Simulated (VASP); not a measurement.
```xyz
3
Lattice="2.1161 -3.6826 0.0000 2.1161 3.6826 0.0000 0.0000 0.0000 6.7694" Properties=species:S:1:pos:R:3 pbc="T T T"
Mg     0.0000     0.0000     0.0000
I      2.1161     1.2275     1.6382
I      2.1828    -1.2275     5.1312
```

The base run (VASP): PBE GGA, plane waves, VASP's PBE PAW potentials (set 64). Numerical set-up: 400 eV cut-off, 6×6×3 Γ-centred mesh, Gaussian smearing of 0.050 eV, potentials Mg I.

One setting is varied; ΔE counts from the most expensive setting. The base run took about 20 core-seconds. The timings are rough (shared machines, no repeats); factors under 2 mean little.

Pressures at a finite cut-off, here 400 eV, hold a Pulay part, which this task's highest cut-off puts under 0.2 GPa.

```json
[
 {"setting": "KGAMMA = .TRUE., KSPACING = 0.6, KPOINTS file removed", "cost over the base run": "about 1/3", "electronic steps": "13", "ΔE (meV/atom)": "36.3", "pressure (GPa)": "0.80"},
 {"setting": "KGAMMA = .FALSE., KSPACING = 0.4, KPOINTS file removed", "cost over the base run": "within a factor of 2", "electronic steps": "12", "ΔE (meV/atom)": "1.3", "pressure (GPa)": "0.37"},
 {"setting": "KGAMMA = .TRUE., KSPACING = 0.35, KPOINTS file removed", "cost over the base run": "within a factor of 2", "electronic steps": "12", "ΔE (meV/atom)": "1.3", "pressure (GPa)": "0.37"},
 {"setting": "base run", "cost over the base run": "reference", "electronic steps": "12", "ΔE (meV/atom)": "0.4", "pressure (GPa)": "0.35"},
 {"setting": "KGAMMA = .TRUE., KSPACING = 0.3, KPOINTS file removed", "cost over the base run": "within a factor of 2", "electronic steps": "12", "ΔE (meV/atom)": "0.2", "pressure (GPa)": "0.35"},
 {"setting": "KGAMMA = .FALSE., KSPACING = 0.16, KPOINTS file removed", "cost over the base run": "about 6 times", "electronic steps": "12", "ΔE (meV/atom)": "0.0", "pressure (GPa)": "0.34"}
]
```

Left out are runs that failed, have no time on record or changed the cell.

The compound is MgI2 in the 1T layered structure. The cell was not relaxed at this level, it is distorted from the ideal structure.
